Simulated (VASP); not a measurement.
Write the native input for VASP 6.6.1 that does the following.

```yaml
Task: single point
Functional: r2SCAN
Potentials_or_basis: VASP PAW PBE potentials, release 64 (Si, La)
Cutoff: 520 eV
k_mesh: 4 × 5 × 3, shifted
Occupations: fermi-dirac, width 0.1 eV
Spin: no spin polarisation
Dipole_correction: no
Further_INCAR_settings: ALGO = Normal; EDIFF = 1e-06; NBANDS = 25
```

The system is La2Si3 (a cell with a defect).

```
Si La
1.0
    -0.13852    4.46031   -0.14535
     4.30483   -0.13852   -0.03136
     2.13351    2.39432   -6.97964
Si La
3 2
Direct
  0.41136 0.42118 0.16455
  0.16078 0.67305 0.65911
  0.32170 0.83000 0.33914
  0.00604 0.00441 0.99685
  0.75626 0.24186 0.50501
```

The cell was built by a generator and needn't be a form met in nature.

These files were run (other wordings do the same):

POSCAR

```
La2Si3
1.0
   -0.1385180000      4.4603080000     -0.1453530000
    4.3048270000     -0.1385180000     -0.0313560000
    2.1335110000      2.3943220000     -6.9796430000
Si La
3 2
Direct
    0.4113630000      0.4211770000      0.1645490000
    0.1607760000      0.6730530000      0.6591080000
    0.3216970000      0.8299990000      0.3391350000
    0.0060400000      0.0044110000      0.9968460000
    0.7562590000      0.2418600000      0.5050060000
```

INCAR.step1

```
SYSTEM = La2Si3
PREC = Accurate ; ENCUT = 520
ISMEAR = -1 ; SIGMA = 0.1
LREAL = .FALSE. ; LASPH = .TRUE.
NELM = 100 ; NBANDS = 25
GGA = PE ; ALGO = Normal
EDIFF = 1E-4 ; LWAVE = .TRUE.
LCHARG = .FALSE.
```

INCAR.step2

```
SYSTEM = La2Si3
PREC = Accurate ; ENCUT = 520
EDIFF = 1E-6 ; ISMEAR = -1
SIGMA = 0.1 ; LREAL = .FALSE.
LASPH = .TRUE. ; NELM = 100
ALGO = Normal ; ISIF = 2
LWAVE = .FALSE. ; LCHARG = .TRUE.
METAGGA = R2SCAN ; LMIXTAU = .TRUE.
LELF = .TRUE. ; LVHAR = .TRUE.
NBANDS = 25 ; ISTART = 1
```

KPOINTS

```
Automatic mesh
0
Gamma
  4 5 3
  0.5 0 0
```

Potentials or basis: VASP PAW PBE potentials, release 64 (Si, La).

The run is started by

```sh
$ cat potpaw_PBE.64/Si/POTCAR potpaw_PBE.64/La/POTCAR > POTCAR
$ cp INCAR.step1 INCAR
$ mpirun -np 1 vasp_std > vasp.out
$ cp INCAR.step2 INCAR
$ mpirun -np 1 vasp_std > vasp.out
```

It gave:

* Pressure: -1.9 GPa
* Largest force: 1.409 eV/Å
* Band gap on the k mesh: none (metal or under the smearing width)

Caveat: the k mesh is coarse (spacing up to 0.38 Å⁻¹), so the values aren't converged; the PAW data sets were made with another functional, which shifts forces and pressure a little.

Run time: 5.4 min on 1 thread of Intel(R) Xeon(R) Platinum 8488C (Sapphire Rapids), on a shared host, peak memory 0.33 GiB.
